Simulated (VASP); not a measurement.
Data:

```
CELL_PARAMETERS angstrom
      4.36785     0.00000     0.00000
      0.00000     3.08853     0.00000
      0.00000     0.00000    24.22398
ATOMIC_POSITIONS crystal
  Al 0.96796 0.00000 0.65352
  Al 0.50674 0.50000 0.59851
  Al 0.00060 0.00000 0.53202
  Al 0.50060 0.50000 0.46798
  Al 0.00674 0.00000 0.40149
  Al 0.46796 0.50000 0.34648
  N  0.25688 0.00000 0.59722
  N  0.76824 0.50000 0.66031
  N  0.24957 0.00000 0.46821
  N  0.74957 0.50000 0.53179
  N  0.26824 0.00000 0.33969
  N  0.75688 0.50000 0.40278
```

Level of theory: r2SCAN meta-GGA, VASP's PBE PAW potentials (set 64) (plane waves; VASP). Run with PREC = Normal, EDIFF = 1E-5, 450 eV cut-off, 5×7×1 Γ-centred mesh, Gaussian smearing of 0.050 eV, potentials Al N.

The cell is held fixed. At this cut-off the pressures carry a Pulay error.

Problem. The ions are relaxed. Which structure does the run end with?

Solution. 
```
CELL_PARAMETERS angstrom
      4.36785     0.00000     0.00000
      0.00000     3.08853     0.00000
      0.00000     0.00000    24.22398
ATOMIC_POSITIONS crystal
  Al 0.96295 0.00000 0.65134
  Al 0.50448 0.50000 0.59763
  Al 0.00546 0.00000 0.53123
  Al 0.50546 0.50000 0.46877
  Al 0.00448 0.00000 0.40237
  Al 0.46295 0.50000 0.34866
  N  0.25819 0.00000 0.59596
  N  0.76430 0.50000 0.65862
  N  0.25461 0.00000 0.46789
  N  0.75461 0.50000 0.53211
  N  0.26430 0.00000 0.34138
  N  0.75819 0.50000 0.40404
```

Problem. How much energy does the relaxation gain?

Solution. The energy (σ→0) changes by -3.1 meV/atom, in 13 ionic steps.

| step | E(σ→0) (eV) | max force (eV/Å) | pressure (GPa) | volume (Å³) |
|---|---|---|---|---|
| 1 | -110.7372 | 0.240 | -0.77 | 326.79 |
| 2 | -110.7537 | 0.220 | -0.62 | 326.79 |
| 3 | -110.7566 | 0.226 | -0.56 | 326.79 |
| 4 | -110.7570 | 0.230 | -0.54 | 326.79 |
| 5 | -110.7660 | 0.153 | -0.33 | 326.79 |
| 6 | -110.7668 | 0.160 | -0.29 | 326.79 |
| 7 | -110.7698 | 0.153 | -0.12 | 326.79 |
| 8 | -110.7699 | 0.134 | -0.15 | 326.79 |
| 9 | -110.7721 | 0.062 | -0.08 | 326.79 |
| 10 | -110.7724 | 0.068 | -0.06 | 326.79 |
| 11 | -110.7742 | 0.052 | -0.01 | 326.79 |
| 12 | -110.7742 | 0.051 | -0.01 | 326.79 |
| 13 | -110.7744 | 0.028 | 0.05 | 326.79 |

The cell is a thin slab with vacuum, built from AlN (zinc blende, a metastable form; wurtzite is the usual one): (110) face. The starting surface is already buckled, so the energy gained is not that of relaxing an ideal, freshly cut face.
